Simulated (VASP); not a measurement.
These are r2SCAN meta-GGA, VASP's PBE PAW potentials (set 64) (plane waves; VASP) values and carry that method's errors. For the first row: Run with 520 eV cut-off, 5×5×5 Γ-centred mesh, tetrahedra with Blöchl corrections, potentials Sc_sv C.

```csv
system,energy (eV/atom)
Sc4C3 (space group I-43d),-11.3985
Sc (hcp),-11.3554
C (graphite),-9.9387
```

The references are the elements' solids at the same level; no temperature or zero-point terms are added.

### Question
What is the formation energy per atom of Sc4C3?

### Answer
The references average (8×(-11.3554) + 6×(-9.9387))/14 = -10.7482 eV, so the formation energy is -11.3985 − (-10.7482) = -0.650 eV/atom.
